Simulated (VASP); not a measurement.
These are PBE GGA, VASP's PBE PAW potentials (set 64) (plane waves; VASP 6.6.1) values and carry that method's errors.

VASP input:

File KPOINTS:
```
K-points
0
Gamma
 14 14 14
```

**INCAR**
```
SYSTEM = Nb
PREC = Accurate
ENCUT = 400
EDIFF = 1E-6
NELM = 100
ALGO = Normal
LREAL = .FALSE.
LASPH = .TRUE.
ISMEAR = 1
SIGMA = 0.1
GGA = PE
LMAXMIX = 4
LWAVE = .FALSE.
LCHARG = .FALSE.
ISIF = 2
AMIX = 0.05
BMIX = 3.0
IMIX = 1
```

### POSCAR
```
Nb
1
   -1.6561570000     1.6689980000     1.6272970000
    1.6561570000    -1.6689980000     1.6272970000
    1.6561570000     1.6689980000    -1.6272970000
Nb
1
Direct
  0.0000000000   0.0000000000   0.0000000000
```

POTCAR, in this order: Nb_sv (PBE.64 set). Program: vasp_std.

The run wrote:

File OSZICAR:
```
...
DAV:  12    -0.104315380573E+02    0.21817E-01   -0.18139E-03 13158   0.553E-01    0.468E+00
DAV:  13    -0.104115715216E+02    0.19967E-01   -0.16758E-03 13154   0.531E-01    0.438E+00
DAV:  14    -0.103933020941E+02    0.18269E-01   -0.15485E-03 13128   0.509E-01    0.411E+00
DAV:  15    -0.103765894128E+02    0.16713E-01   -0.14312E-03 13154   0.489E-01    0.385E+00
DAV:  16    -0.103613046917E+02    0.15285E-01   -0.13230E-03 13144   0.469E-01    0.361E+00
DAV:  17    -0.103473297251E+02    0.13975E-01   -0.12233E-03 13136   0.450E-01    0.338E+00
DAV:  18    -0.103345560227E+02    0.12774E-01   -0.11311E-03 13136   0.432E-01    0.317E+00
DAV:  19    -0.103228839614E+02    0.11672E-01   -0.10463E-03 13156   0.415E-01    0.297E+00
DAV:  20    -0.103122220903E+02    0.10662E-01   -0.96765E-04 13144   0.398E-01    0.279E+00
DAV:  21    -0.103024863976E+02    0.97357E-02   -0.89537E-04 13148   0.382E-01    0.262E+00
DAV:  22    -0.102935997397E+02    0.88867E-02   -0.82826E-04 13158   0.367E-01    0.246E+00
DAV:  23    -0.102854912333E+02    0.81085E-02   -0.76654E-04 13164   0.352E-01    0.232E+00
DAV:  24    -0.102780957667E+02    0.73955E-02   -0.70926E-04 13170   0.338E-01    0.218E+00
DAV:  25    -0.102713535116E+02    0.67423E-02   -0.65647E-04 13164   0.325E-01    0.205E+00
DAV:  26    -0.102652094987E+02    0.61440E-02   -0.60747E-04 13186   0.312E-01    0.194E+00
DAV:  27    -0.102596132179E+02    0.55963E-02   -0.56234E-04 13188   0.299E-01    0.183E+00
DAV:  28    -0.102545182678E+02    0.50950E-02   -0.52038E-04 13196   0.287E-01    0.173E+00
DAV:  29    -0.102498820163E+02    0.46363E-02   -0.48176E-04 13188   0.276E-01    0.163E+00
DAV:  30    -0.102456653014E+02    0.42167E-02   -0.44578E-04 13216   0.265E-01    0.155E+00
DAV:  31    -0.102418321536E+02    0.38331E-02   -0.41269E-04 13210   0.254E-01    0.147E+00
DAV:  32    -0.102383495479E+02    0.34826E-02   -0.38187E-04 13210   0.244E-01    0.140E+00
DAV:  33    -0.102351871618E+02    0.31624E-02   -0.35350E-04 13226   0.234E-01    0.133E+00
DAV:  34    -0.102323171674E+02    0.28700E-02   -0.32707E-04 13230   0.225E-01    0.126E+00
DAV:  35    -0.102297140261E+02    0.26031E-02   -0.30270E-04 13192   0.216E-01    0.121E+00
DAV:  36    -0.102273543196E+02    0.23597E-02   -0.28015E-04 13240   0.207E-01    0.115E+00
DAV:  37    -0.102252165719E+02    0.21377E-02   -0.25917E-04 13208   0.199E-01    0.110E+00
DAV:  38    -0.102232810973E+02    0.19355E-02   -0.23982E-04 13200   0.191E-01    0.106E+00
DAV:  39    -0.102215298591E+02    0.17512E-02   -0.22188E-04 13218   0.183E-01    0.102E+00
DAV:  40    -0.102199463341E+02    0.15835E-02   -0.20515E-04 13180   0.176E-01    0.978E-01
DAV:  41    -0.102185153981E+02    0.14309E-02   -0.18985E-04 13164   0.169E-01    0.941E-01
DAV:  42    -0.102172232204E+02    0.12922E-02   -0.17557E-04 13210   0.162E-01    0.908E-01
DAV:  43    -0.102160571313E+02    0.11661E-02   -0.16224E-04 13148   0.155E-01    0.877E-01
DAV:  44    -0.102150055606E+02    0.10516E-02   -0.15010E-04 13138   0.149E-01    0.847E-01
DAV:  45    -0.102140579402E+02    0.94762E-03   -0.13875E-04 13184   0.143E-01    0.820E-01
DAV:  46    -0.102132045993E+02    0.85334E-03   -0.12817E-04 13126   0.137E-01    0.795E-01
DAV:  47    -0.102124367306E+02    0.76787E-03   -0.11852E-04 13150   0.132E-01    0.770E-01
DAV:  48    -0.102117462957E+02    0.69043E-03   -0.10946E-04 13172   0.126E-01    0.748E-01
DAV:  49    -0.102111259459E+02    0.62035E-03   -0.10100E-04 13118   0.121E-01    0.726E-01
DAV:  50    -0.102105690039E+02    0.55694E-03   -0.93450E-05 13104   0.116E-01    0.706E-01
DAV:  51    -0.102100693928E+02    0.49961E-03   -0.86197E-05 13208   0.111E-01    0.687E-01
DAV:  52    -0.102096215577E+02    0.44784E-03   -0.79474E-05 13148   0.107E-01    0.668E-01
DAV:  53    -0.102092204621E+02    0.40110E-03   -0.73452E-05 13154   0.102E-01    0.651E-01
DAV:  54    -0.102088615233E+02    0.35894E-03   -0.67674E-05 13132   0.983E-02    0.634E-01
DAV:  55    -0.102085405840E+02    0.32094E-03   -0.62560E-05 13134   0.943E-02    0.617E-01
DAV:  56    -0.102082538638E+02    0.28672E-03   -0.57589E-05 13114   0.904E-02    0.602E-01
DAV:  57    -0.102079979359E+02    0.25593E-03   -0.53203E-05 13148   0.867E-02    0.586E-01
DAV:  58    -0.102077696916E+02    0.22824E-03   -0.48932E-05 13120   0.831E-02    0.572E-01
DAV:  59    -0.102075663159E+02    0.20338E-03   -0.45184E-05 13132   0.797E-02    0.557E-01
DAV:  60    -0.102073852623E+02    0.18105E-03   -0.41583E-05 13154   0.764E-02    0.543E-01
DAV:  61    -0.102072242255E+02    0.16104E-03   -0.38309E-05 13094   0.733E-02    0.530E-01
DAV:  62    -0.102070811224E+02    0.14310E-03   -0.35316E-05 13132   0.703E-02    0.517E-01
DAV:  63    -0.102069540712E+02    0.12705E-03   -0.32488E-05 13172   0.674E-02    0.504E-01
DAV:  64    -0.102068413772E+02    0.11269E-03   -0.29902E-05 13144   0.646E-02    0.491E-01
DAV:  65    -0.102067415052E+02    0.99872E-04   -0.27510E-05 13150   0.619E-02    0.479E-01
DAV:  66    -0.102066530808E+02    0.88424E-04   -0.25299E-05 13134   0.594E-02    0.467E-01
DAV:  67    -0.102065748613E+02    0.78219E-04   -0.23311E-05 13184   0.569E-02    0.455E-01
DAV:  68    -0.102065057330E+02    0.69128E-04   -0.21372E-05 13150   0.546E-02    0.443E-01
DAV:  69    -0.102064446912E+02    0.61042E-04   -0.19687E-05 13210   0.523E-02    0.432E-01
DAV:  70    -0.102063908374E+02    0.53854E-04   -0.18072E-05 13176   0.501E-02    0.421E-01
DAV:  71    -0.102063433677E+02    0.47470E-04   -0.16635E-05 13264   0.481E-02    0.410E-01
DAV:  72    -0.102063015564E+02    0.41811E-04   -0.15200E-05 13202   0.460E-02    0.399E-01
DAV:  73    -0.102062647595E+02    0.36797E-04   -0.14024E-05 13292   0.442E-02    0.389E-01
DAV:  74    -0.102062323980E+02    0.32362E-04   -0.12827E-05 13288   0.423E-02    0.379E-01
DAV:  75    -0.102062039560E+02    0.28442E-04   -0.11806E-05 13362   0.406E-02    0.368E-01
DAV:  76    -0.102061789728E+02    0.24983E-04   -0.10772E-05 13244   0.389E-02    0.359E-01
DAV:  77    -0.102061570419E+02    0.21931E-04   -0.99462E-06 13260   0.373E-02    0.349E-01
DAV:  78    -0.102061377955E+02    0.19246E-04   -0.90647E-06 13098   0.357E-02    0.339E-01
DAV:  79    -0.102061209106E+02    0.16885E-04   -0.83355E-06 13004   0.342E-02    0.330E-01
DAV:  80    -0.102061061016E+02    0.14809E-04   -0.76138E-06 12918   0.328E-02    0.321E-01
DAV:  81    -0.102060931108E+02    0.12991E-04   -0.69951E-06 12842   0.314E-02    0.312E-01
DAV:  82    -0.102060817135E+02    0.11397E-04   -0.63761E-06 12638   0.301E-02    0.303E-01
DAV:  83    -0.102060717100E+02    0.10003E-04   -0.58583E-06 12504   0.289E-02    0.294E-01
DAV:  84    -0.102060629172E+02    0.87929E-05   -0.53370E-06 11954   0.277E-02    0.286E-01
DAV:  85    -0.102060551840E+02    0.77332E-05   -0.50084E-06 11670   0.267E-02    0.278E-01
DAV:  86    -0.102060483760E+02    0.68079E-05   -0.46226E-06 11308   0.256E-02    0.270E-01
DAV:  87    -0.102060423739E+02    0.60022E-05   -0.42583E-06 10884   0.247E-02    0.262E-01
DAV:  88    -0.102060370743E+02    0.52995E-05   -0.39506E-06 10808   0.237E-02    0.254E-01
DAV:  89    -0.102060323729E+02    0.47015E-05   -0.34258E-06  9668   0.227E-02    0.247E-01
DAV:  90    -0.102060281743E+02    0.41986E-05   -0.34532E-06  9092   0.220E-02    0.239E-01
DAV:  91    -0.102060244221E+02    0.37522E-05   -0.34222E-06  8214   0.214E-02    0.232E-01
DAV:  92    -0.102060210697E+02    0.33525E-05   -0.33327E-06  8484   0.209E-02    0.225E-01
DAV:  93    -0.102060180731E+02    0.29966E-05   -0.30373E-06  7814   0.201E-02    0.218E-01
DAV:  94    -0.102060153818E+02    0.26912E-05   -0.30027E-06  8026   0.194E-02    0.212E-01
DAV:  95    -0.102060129574E+02    0.24244E-05   -0.25692E-06  7230   0.186E-02    0.205E-01
DAV:  96    -0.102060107644E+02    0.21930E-05   -0.25577E-06  7688   0.180E-02    0.199E-01
DAV:  97    -0.102060087742E+02    0.19902E-05   -0.21509E-06  6962   0.171E-02    0.192E-01
DAV:  98    -0.102060069608E+02    0.18134E-05   -0.21660E-06  7278   0.167E-02    0.186E-01
DAV:  99    -0.102060053009E+02    0.16599E-05   -0.18171E-06  6772   0.159E-02    0.181E-01
DAV: 100    -0.102060037730E+02    0.15279E-05   -0.18054E-06  7134   0.154E-02
   1 F= -.10206004E+02 E0= -.10205818E+02  d E =-.557914E-03
```

### OUTCAR
```
------------------------ aborting loop EDIFF was not reached (unconverged)  ----------------------------
  FORCE on cell =-STRESS in cart. coord.  units (eV):
  Direction    XX          YY          ZZ          XY          YZ          ZX
  --------------------------------------------------------------------------------------
  Total       -0.2096770     -0.2843017      0.0385905      0.0000000      0.0000000      0.0000000
  in kB      -18.6714117    -25.3166305      3.4364207      0.0000000      0.0000000      0.0000000
  external PRESSURE =     -13.5172071 kB  Pullay stress =       0.0000000 kB
  volume of cell :       17.99
      direct lattice vectors                 reciprocal lattice vectors
    -1.656157000  1.668998000  1.627297000     0.000000000  0.299580946  0.307257987
     1.656157000 -1.668998000  1.627297000     0.301903745  0.000000000  0.307257987
     1.656157000  1.668998000 -1.627297000     0.301903745  0.299580946  0.000000000
 POSITION                                       TOTAL-FORCE (eV/Angst)
 -----------------------------------------------------------------------------------
      0.00000      0.00000      0.00000         0.000000     -0.000000     -0.000000
 -----------------------------------------------------------------------------------
    total drift:                                0.000000     -0.000000      0.000000
  FREE ENERGIE OF THE ION-ELECTRON SYSTEM (eV)
  ---------------------------------------------------
  free  energy   TOTEN  =       -10.2060037730 eV

  energy  without entropy=      -10.2054458585  energy(sigma->0) =      -10.20581780
```
(Selected blocks of OUTCAR.)

stdout:
```
...
DAV:  81    -0.102060931108E+02    0.12991E-04   -0.69951E-06 12842   0.314E-02    0.312E-01
DAV:  82    -0.102060817135E+02    0.11397E-04   -0.63761E-06 12638   0.301E-02    0.303E-01
DAV:  83    -0.102060717100E+02    0.10003E-04   -0.58583E-06 12504   0.289E-02    0.294E-01
DAV:  84    -0.102060629172E+02    0.87929E-05   -0.53370E-06 11954   0.277E-02    0.286E-01
DAV:  85    -0.102060551840E+02    0.77332E-05   -0.50084E-06 11670   0.267E-02    0.278E-01
DAV:  86    -0.102060483760E+02    0.68079E-05   -0.46226E-06 11308   0.256E-02    0.270E-01
DAV:  87    -0.102060423739E+02    0.60022E-05   -0.42583E-06 10884   0.247E-02    0.262E-01
DAV:  88    -0.102060370743E+02    0.52995E-05   -0.39506E-06 10808   0.237E-02    0.254E-01
DAV:  89    -0.102060323729E+02    0.47015E-05   -0.34258E-06  9668   0.227E-02    0.247E-01
DAV:  90    -0.102060281743E+02    0.41986E-05   -0.34532E-06  9092   0.220E-02    0.239E-01
DAV:  91    -0.102060244221E+02    0.37522E-05   -0.34222E-06  8214   0.214E-02    0.232E-01
DAV:  92    -0.102060210697E+02    0.33525E-05   -0.33327E-06  8484   0.209E-02    0.225E-01
DAV:  93    -0.102060180731E+02    0.29966E-05   -0.30373E-06  7814   0.201E-02    0.218E-01
DAV:  94    -0.102060153818E+02    0.26912E-05   -0.30027E-06  8026   0.194E-02    0.212E-01
DAV:  95    -0.102060129574E+02    0.24244E-05   -0.25692E-06  7230   0.186E-02    0.205E-01
DAV:  96    -0.102060107644E+02    0.21930E-05   -0.25577E-06  7688   0.180E-02    0.199E-01
DAV:  97    -0.102060087742E+02    0.19902E-05   -0.21509E-06  6962   0.171E-02    0.192E-01
DAV:  98    -0.102060069608E+02    0.18134E-05   -0.21660E-06  7278   0.167E-02    0.186E-01
DAV:  99    -0.102060053009E+02    0.16599E-05   -0.18171E-06  6772   0.159E-02    0.181E-01
DAV: 100    -0.102060037730E+02    0.15279E-05   -0.18054E-06  7134   0.154E-02

 -----------------------------------------------------------------------------
|                                                                             |
|           W    W    AA    RRRRR   N    N  II  N    N   GGGG   !!!           |
|           W    W   A  A   R    R  NN   N  II  NN   N  G    G  !!!           |
|           W    W  A    A  R    R  N N  N  II  N N  N  G       !!!           |
|           W WW W  AAAAAA  RRRRR   N  N N  II  N  N N  G  GGG   !            |
|           WW  WW  A    A  R   R   N   NN  II  N   NN  G    G                |
|           W    W  A    A  R    R  N    N  II  N    N   GGGG   !!!           |
|                                                                             |
|     The electronic self-consistency was not achieved in the given           |
|     number of steps (NELM). The forces and other quantities evaluated       |
|     might not be reliable so examine the results carefully. If you find     |
|     spurious results, we suggest increasing NELM, if you were close to      |
|     convergence or switching to a different ALGO or adjusting the           |
|     density mixing parameters otherwise.                                    |
|                                                                             |
 -----------------------------------------------------------------------------

   1 F= -.10206004E+02 E0= -.10205818E+02  d E =-.557914E-03
```

Convergence was not reached.

The compound is Nb in the bcc structure. The cell was not relaxed at this level: it is the bcc cell strained to an orthorhombic shape (space group Immm), with its one atom on a lattice site. The run is one of a series of settings (AMIX = 0.05, BMIX = 3.0, IMIX = 1 against the base run), some of them coarse on purpose.
